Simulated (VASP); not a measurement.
All values below come from PBEsol GGA, VASP's PBE PAW potentials (set 64) (plane waves; VASP).

VASP ran on this input.

**INCAR**
```
SYSTEM = Cu
PREC = Accurate
ENCUT = 520
EDIFF = 1E-7
NELM = 100
ALGO = Normal
LREAL = .FALSE.
LASPH = .TRUE.
ISMEAR = 0
SIGMA = 0.05
GGA = PS
LMAXMIX = 4
LWAVE = .FALSE.
LCHARG = .FALSE.
LORBIT = 11
ICHARG = 11
```

POSCAR:
```
Cu
1
    0.0000000000     1.7848197559     1.7848197559
    1.7848197559     0.0000000000     1.7848197559
    1.7848197559     1.7848197559     0.0000000000
Cu
1
Direct
  0.0000000000   0.0000000000   0.0000000000
```

### KPOINTS
```
k-points along high-symmetry lines
15
Line-mode
Reciprocal
  0.000000   0.000000   0.000000 ! GAMMA
  0.500000   0.000000   0.500000 ! X

  0.500000   0.000000   0.500000 ! X
  0.625000   0.250000   0.625000 ! U

  0.375000   0.375000   0.750000 ! K
  0.000000   0.000000   0.000000 ! GAMMA

  0.000000   0.000000   0.000000 ! GAMMA
  0.500000   0.500000   0.500000 ! L

  0.500000   0.500000   0.500000 ! L
  0.500000   0.250000   0.750000 ! W

  0.500000   0.250000   0.750000 ! W
  0.500000   0.000000   0.500000 ! X
```

POTCAR, in this order: Cu (PBE.64 set). Program: vasp_std. Read from the step before: CHGCAR.

Output of the run:

**OSZICAR**
```
       N       E                     dE             d eps       ncg     rms          rms(c)
DAV:   1     0.357190076080E+02    0.35719E+02   -0.58725E+03  1677   0.212E+03
DAV:   2    -0.437061600174E+01   -0.40090E+02   -0.37832E+02  1629   0.200E+02
DAV:   3    -0.479601754377E+01   -0.42540E+00   -0.42446E+00  1984   0.284E+01
DAV:   4    -0.479900482659E+01   -0.29873E-02   -0.29870E-02  2094   0.208E+00
DAV:   5    -0.479903915704E+01   -0.34330E-04   -0.34328E-04  2023   0.167E-01
DAV:   6    -0.479903989907E+01   -0.74203E-06   -0.74175E-06  1949   0.229E-02
DAV:   7    -0.479903991642E+01   -0.17349E-07   -0.18545E-07  1829   0.306E-03
   1 F= -.47990399E+01 E0= -.47988662E+01  d E =-.347343E-03
```

### OUTCAR
```
 val. band max:        8.8401204089   @ k =   0.5000   0.4107   0.5893

 cond. band min:       8.9169603890   @ k =   0.4643   0.0000   0.4643



 k-point     1 :       0.0000    0.0000    0.0000
  band No.  band energies     occupation
      1      -1.8047      2.00000
      2       4.7308      2.00000
      3       4.7308      2.00000
      4       4.7308      2.00000
      5       5.6130      2.00000
      6       5.6130      2.00000
      7      30.7631      0.00000
      8      33.6732      0.00000
      9      33.6732      0.00000

 k-point     2 :       0.0357    0.0000    0.0357
  band No.  band energies     occupation
      1      -1.7409      2.00000
      2       4.7110      2.00000
      3       4.7464      2.00000
      4       4.7464      2.00000
      5       5.5951      2.00000
      6       5.6202      2.00000
      7      30.5479      0.00000
      8      32.9556      0.00000
      9      32.9594      0.00000

 k-point     3 :       0.0714    0.0000    0.0714
  band No.  band energies     occupation
      1      -1.5504      2.00000
      2       4.6528      2.00000
      3       4.7929      2.00000
      4       4.7929      2.00000
      5       5.5427      2.00000
      6       5.6414      2.00000
      7      30.0262      0.00000
      8      31.6677      0.00000
      9      31.6695      0.00000

 k-point     4 :       0.1071    0.0000    0.1071
  band No.  band energies     occupation
      1      -1.2367      2.00000
      2       4.5598      2.00000
      3       4.8695      2.00000
      4       4.8695      2.00000
      5       5.4607      2.00000
      6       5.6755      2.00000
      7      29.3910      0.00000
      8      30.3071      0.00000
      9      30.3071      0.00000

 k-point     5 :       0.1429    0.0000    0.1429
  band No.  band energies     occupation
      1      -0.8060      2.00000
      2       4.4371      2.00000
      3       4.9748      2.00000
      4       4.9748      2.00000
...
```

The density is held fixed in this step, so its total energy and stress have no physical meaning. Cu is a metal: the "val. band max" and "cond. band min" printed above are no gap. They and the occupations come from filling levels at the k-points of the path alone, so they don't give the true Fermi level either, which needs a uniform mesh.

The compound is Cu in the fcc structure. It was relaxed first.
